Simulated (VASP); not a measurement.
Calculation: PBE GGA, VASP's PBE PAW potentials (set 64) (plane waves; VASP).

Input for VASP

KPOINTS:
```
Automatic mesh
0
Gamma
7 7 7
0 0 0
```

POSCAR:
```
InP
1
    0.0000000000     2.9998804334     2.9998804334
    2.9998804334     0.0000000000     2.9998804334
    2.9998804334     2.9998804334    -0.0000000000
In P
1 1
Direct
  0.0000000000   0.0000000000   0.0000000000
  0.2500000000   0.2500000000   0.2500000000
```

INCAR:
```
# general
SYSTEM =InP
PREC   =Accurate
ENCUT  =480   # plane-wave cut-off (eV)
LREAL  =F   # projection in real space or not
LASPH  =T

# electronic loop
EDIFF  =1E-6   # SCF stop (eV)
NELM   =100   # most electronic steps
ALGO   =Normal
LMAXMIX=4   # l cut-off of mixed one-centre charges

# smearing
ISMEAR =0
SIGMA  =0.05

# functional
GGA    =PE   # PBE

# ions
IBRION =2   # conjugate gradients
NSW    =60
ISIF   =3
EDIFFG =-0.01   # ionic stop

# output
LWAVE  =F
LCHARG =F
```

POTCAR, in this order: In P (PBE.64 set). Program: vasp_std.

The run wrote:

OSZICAR:
```
       N       E                     dE             d eps       ncg     rms          rms(c)
DAV:   1     0.177086550423E+02    0.17709E+02   -0.30773E+03   320   0.744E+02
DAV:   2    -0.797155707102E+01   -0.25680E+02   -0.25176E+02   464   0.889E+01
DAV:   3    -0.874618007604E+01   -0.77462E+00   -0.77462E+00   384   0.203E+01
DAV:   4    -0.875120155812E+01   -0.50215E-02   -0.50215E-02   488   0.188E+00
DAV:   5    -0.875121352519E+01   -0.11967E-04   -0.11967E-04   400   0.708E-02    0.538E+00
DAV:   6    -0.838955865419E+01    0.36165E+00   -0.10456E+00   344   0.417E+00    0.318E+00
DAV:   7    -0.834294633287E+01    0.46612E-01   -0.23617E-01   440   0.223E+00    0.127E+00
DAV:   8    -0.833925247442E+01    0.36939E-02   -0.15686E-02   360   0.749E-01    0.226E-01
DAV:   9    -0.833949462092E+01   -0.24215E-03   -0.12332E-03   440   0.213E-01    0.129E-01
DAV:  10    -0.833973299165E+01   -0.23837E-03   -0.31961E-04   360   0.128E-01    0.147E-02
DAV:  11    -0.833974971655E+01   -0.16725E-04   -0.38212E-05   488   0.367E-02    0.166E-02
DAV:  12    -0.833975152334E+01   -0.18068E-05   -0.54846E-06   368   0.148E-02    0.942E-04
DAV:  13    -0.833975151173E+01    0.11610E-07   -0.13151E-07   272   0.259E-03
   1 F= -.83397515E+01 E0= -.83397515E+01  d E =-.833975E+01
```

### OUTCAR
```
------------------------ aborting loop because EDIFF is reached ----------------------------------------
  FORCE on cell =-STRESS in cart. coord.  units (eV):
  Direction    XX          YY          ZZ          XY          YZ          ZX
  --------------------------------------------------------------------------------------
  Total        0.0013451      0.0013451      0.0013451      0.0000000      0.0000000      0.0000000
  in kB        0.0399141      0.0399141      0.0399141      0.0000000      0.0000000      0.0000000
  external PRESSURE =       0.0399141 kB  Pullay stress =       0.0000000 kB
  volume of cell :       53.99
      direct lattice vectors                 reciprocal lattice vectors
     0.000000000  2.999880433  2.999880433    -0.166673310  0.166673310  0.166673310
     2.999880433  0.000000000  2.999880433     0.166673310 -0.166673310  0.166673310
     2.999880433  2.999880433  0.000000000     0.166673310  0.166673310 -0.166673310
  FREE ENERGIE OF THE ION-ELECTRON SYSTEM (eV)
  ---------------------------------------------------
  free  energy   TOTEN  =        -8.3397515117 eV

  energy  without entropy=       -8.3397515115  energy(sigma->0) =       -8.33975151

 reached required accuracy - stopping structural energy minimisation
```
(Selected blocks of OUTCAR.)

The compound is InP in the zinc blende structure. It was relaxed first, which changed the volume by +7 %. The start is the result of an earlier pass.
